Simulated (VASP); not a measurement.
A run of VASP 6.6.1 is set up as follows.

Contents of INCAR:

```
PREC = Accurate
ENCUT = 520
EDIFF = 1E-6
ISMEAR = -1
SIGMA = 0.1
LREAL = F
LASPH = T
NELM = 100
ALGO = Normal
ISIF = 2
LWAVE = F
LCHARG = F
GGA = PE
NBANDS = 32
```

KPOINTS

```
Automatic mesh
0
Gamma
  5 5 2
```

File POSCAR:

```
TaMo2N2
1.0
    3.0336900000     -0.0038940000     -0.0170330000
   -0.0038940000      3.0467010000      0.0079800000
   -0.0431210000      0.0202020000      7.7086220000
Mo Ta N
2 1 2
Direct
    0.0336266335      0.5288894298      0.8823377544
    0.4976166481     -0.0064492007      0.0805121031
    0.9413149863      0.4891039319      0.3276429132
    0.9901731907      0.4979921850      0.6740642676
    0.4131934502      0.9969222548      0.3621396255
```

Potentials or basis: VASP PAW PBE potentials, release 64 (Mo_sv, Ta_pv, N).

Launch:

```sh
$ cat potpaw_PBE.64/Mo_sv/POTCAR potpaw_PBE.64/Ta_pv/POTCAR potpaw_PBE.64/N/POTCAR > POTCAR
$ mpirun -np 1 vasp_std > vasp.out
```

Question: What does it give for the largest force?

Answer: 6.680 eV/Å.

Question: What does it give for the band gap on the k mesh?

Answer: None (metal or under the smearing width).

Question: Predict the pressure.

Answer: 12.1 GPa.

Forces in eV/Å, atoms in the order of the input:
```
Mo  -0.546 -0.660  3.156
Mo   0.093  1.004  1.329
Ta  -0.437  0.191  2.459
N   -0.459 -0.218 -6.661
N    1.349 -0.317 -0.283
```

Caveat: the k mesh is coarse (spacing up to 0.41 Å⁻¹), so the values aren't converged. The run has no spin-orbit coupling, so splittings on Ta are missing.

Time and hardware: the PBE single point behind this (5 atoms in its input) took 88 s of wall time on one MPI rank of Intel Xeon Platinum 8259CL (Skylake/Cascade Lake). The host was shared, so the time is rough.
